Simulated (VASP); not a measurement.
All values below come from PW91 GGA, VASP's PBE PAW potentials (set 64) (plane waves; VASP).

A VASP calculation is set up with these files.

### INCAR
```
ENCUT = 520
LWAVE = .False.
PREC = Accurate
ALGO = Normal   # blocked Davidson
LREAL = .False.   # projection in real space or not
LASPH = .True.
LCHARG = .False.
SYSTEM = TiN
LORBIT = 11   # lm-projected
NELM = 100   # most electronic steps
SIGMA = 0.05
ICHARG = 11   # fixed density
GGA = 91   # PW91
EDIFF = 1E-7
LMAXMIX = 4
ISMEAR = 0   # Gaussian
```

File POSCAR:
```
TiN
3.004680
  0.0000000000   0.7071066766   0.7071066766
  0.7071066766   0.0000000000   0.7071066766
  0.7071066766   0.7071066766   0.0000000000
Ti N
1 1
direct
  0.0000000000   0.0000000000   0.0000000000
  0.5000000000   0.5000000000   0.5000000000
```

File KPOINTS:
```
k-points along high-symmetry lines
15
Line-mode
Reciprocal
  0.000000   0.000000   0.000000 ! GAMMA
  0.500000   0.000000   0.500000 ! X

  0.500000   0.000000   0.500000 ! X
  0.625000   0.250000   0.625000 ! U

  0.375000   0.375000   0.750000 ! K
  0.000000   0.000000   0.000000 ! GAMMA

  0.000000   0.000000   0.000000 ! GAMMA
  0.500000   0.500000   0.500000 ! L

  0.500000   0.500000   0.500000 ! L
  0.500000   0.250000   0.750000 ! W

  0.500000   0.250000   0.750000 ! W
  0.500000   0.000000   0.500000 ! X
```

POTCAR, in this order: Ti_sv N (PBE.64 set). Program: vasp_std. Read from the step before: CHGCAR.

Output of the run:

### OUTCAR
```
 ion  position               nearest neighbor table
   1  0.000  0.000  0.000-   2 2.12   2 2.12   2 2.12   2 2.12   2 2.12   2 2.12
   2  0.500  0.500  0.500-   1 2.12   1 2.12   1 2.12   1 2.12   1 2.12   1 2.12
  LATTYP: Found a face centered cubic cell.
 ALAT       =     4.2492585778
 Subroutine PRICEL returns:
 Original cell was already a primitive cell.
 Subroutine GETGRP returns: Found 48 space group operations
The static configuration has the point symmetry O_h .
The dynamic configuration has the point symmetry O_h .
 Subroutine INISYM returns: Found 48 space group operations
   k-points           NKPTS =     90   k-points in BZ     NKDIM =     90   number of bands    NBANDS=     12
   number of dos      NEDOS =    301   number of ions     NIONS =      2
   total plane-waves  NPLWV =  13824
   dimension x,y,z NGX =    24 NGY =   24 NGZ =   24
   dimension x,y,z NGXF=    48 NGYF=   48 NGZF=   48
   ions per type =               1   1
   PREC   = accura    normal or accurate (medium, high low for compatibility)
   ISTART =      0    job   : 0-new  1-cont  2-samecut
   ICHARG =     11    charge: 1-file 2-atom 10-const
   ISPIN  =      1    spin polarized calculation?
   LNONCOLLINEAR =      F non collinear calculations
   LSORBIT =      F    spin-orbit coupling
   INIWAV =      1    electr: 0-lowe 1-rand  2-diag
   ENCUT  =  520.0 eV  38.22 Ry    6.18 a.u.   5.59  5.59  5.59*2*pi/ulx,y,z
   NELM   =    100;   NELMIN=  2; NELMDL= -5     # of ELM steps
   EDIFF  = 0.1E-06   stopping-criterion for ELM
   LREAL  =      F    real-space projection
   NLSPLINE    = F    spline interpolate recip. space projectors
   LMAXMIX     =    4 max onsite mixed and CHGCAR
   VOSKOWN=      0    Vosko Wilk Nusair interpolation
   EDIFFG = 0.1E-05   stopping-criterion for IOM
   NSW    =      0    number of steps for IOM
   NBLOCK =      1;   KBLOCK =      1    inner block; outer block
   IBRION =     -1    ionic relax: 0-MD 1-quasi-New 2-CG
   NFREE  =      0    steps in history (QN), initial steepest desc. (CG)
   ISIF   =      2    stress and relaxation
   ISYM   =      2    0-nonsym 1-usesym 2-fastsym
   TEIN   =    0.0    initial temperature
   TEBEG  =    0.0;   TEEND  =   0.0 temperature during run
...
```

**OSZICAR**
```
       N       E                     dE             d eps       ncg     rms          rms(c)
DAV:   1     0.134440792552E+03    0.13444E+03   -0.90531E+03  2160   0.171E+03
DAV:   2    -0.642801466989E+01   -0.14087E+03   -0.13543E+03  2288   0.410E+02
DAV:   3    -0.169544897536E+02   -0.10526E+02   -0.10009E+02  3044   0.106E+02
DAV:   4    -0.174332764170E+02   -0.47879E+00   -0.46017E+00  2800   0.178E+01
DAV:   5    -0.174475585781E+02   -0.14282E-01   -0.14206E-01  3000   0.282E+00
DAV:   6    -0.174478235529E+02   -0.26497E-03   -0.26486E-03  2652   0.322E-01
DAV:   7    -0.174478279685E+02   -0.44155E-05   -0.44159E-05  3112   0.361E-02
DAV:   8    -0.174478280698E+02   -0.10133E-06   -0.10005E-06  2156   0.407E-03
DAV:   9    -0.174478280708E+02   -0.10114E-08   -0.91359E-09  1524   0.665E-04
   1 F= -.17447828E+02 E0= -.17446144E+02  d E =-.336767E-02
```

### OUTCAR
```
 val. band max:       10.7131785208   @ k =   0.0268   0.0268   0.0536

 cond. band min:      10.7344460080   @ k =   0.0357   0.0357   0.0357



 k-point     1 :       0.0000    0.0000    0.0000
  band No.  band energies     occupation
      1     -46.4156      2.00000
      2     -22.5116      2.00000
      3     -22.5116      2.00000
      4     -22.5116      2.00000
      5      -5.7041      2.00000
      6       9.2764      2.00000
      7       9.2764      2.00000
      8       9.2764      2.00000
      9      10.6918      1.51196
     10      10.6918      1.51196
     11      10.6918      1.51196
     12      11.8679      0.00000

 k-point     2 :       0.0357    0.0000    0.0357
  band No.  band energies     occupation
      1     -46.4141      2.00000
      2     -22.5195      2.00000
      3     -22.5141      2.00000
      4     -22.5141      2.00000
      5      -5.6714      2.00000
      6       8.9672      2.00000
      7       9.1753      2.00000
      8       9.1753      2.00000
      9      10.6531      1.92645
     10      10.8292      0.00141
     11      10.8292      0.00141
     12      11.8800      0.00000

 k-point     3 :       0.0714    0.0000    0.0714
  band No.  band energies     occupation
      1     -46.4094      2.00000
      2     -22.5426      2.00000
      3     -22.5216      2.00000
      4     -22.5216      2.00000
      5      -5.5759      2.00000
      6       8.2945      2.00000
      7       8.9526      2.00000
      8       8.9526      2.00000
      9      10.5407      2.00000
     10      11.1580      0.00000
     11      11.1580      0.00000
     12      11.9157      0.00000

 k-point     4 :       0.1071    0.0000    0.1071
  band No.  band energies     occupation
      1     -46.4019      2.00000
      2     -22.5790      2.00000
      3     -22.5336      2.00000
      4     -22.5336      2.00000
      5      -5.4260      2.00000
      6       7.5348      2.00000
      7       8.7081      2.00000
...
```

The density is held fixed in this step, so its total energy and stress have no physical meaning.

The compound is TiN in the rock salt structure. It was relaxed first. The electron count is odd and the run is not spin-polarised, which forces a metal.
